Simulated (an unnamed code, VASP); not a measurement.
# One calculation of Zn3AsN, two programs

```
CELL_PARAMETERS angstrom
3.94372 0.00000 0.00000
0.00000 3.94372 0.00000
0.00000 0.00000 3.94372
ATOMIC_POSITIONS crystal
Zn 0.00000 0.50000 0.50000
Zn 0.50000 0.00000 0.50000
Zn 0.50000 0.50000 0.00000
As 0.00000 0.00000 0.00000
N 0.50000 0.50000 0.50000
```

The cell comes from a database or a generator and needn't be the stable form of this composition.

Alike in both runs: task relaxation of cell and atoms; functional PBE; k mesh 6 × 6 × 6; occupations gaussian, width 0.1 eV; no spin polarisation.

|  | VASP | unnamed code |
| --- | --- | --- |
| version | VASP 6.6.1 | unnamed code |
| potentials or method | VASP PAW PBE potentials, release 64 (Zn, As, N) | scalar-relativistic, plane waves, PAW |
| plane-wave cutoff (eV) | 600 | 420 |
| valence electrons in the cell | 46 | 56 |

VASP gave:

```
gap on the k mesh at the Fermi level, each at its own relaxed structure (eV) : none
relaxed volume (Å³/atom)                                                     : 14.57
relaxed cell length with the largest relative difference (Å)                 : 4.176
energy change over the relaxation (meV/atom)                                 : -159
```

Question: Estimate the unnamed code's values.

Answer: gap on the k mesh at the Fermi level, each at its own relaxed structure (eV): none; relaxed volume (Å³/atom): 14.46; relaxed cell length with the largest relative difference (Å): 4.165; energy change over the relaxation (meV/atom): -149.

A gap of «none» marks a metal or a gap that the smearing closes. The two sets of potentials don't hold the same shells in valence.

Caveats: the volume moved by over 15 % (VASP).
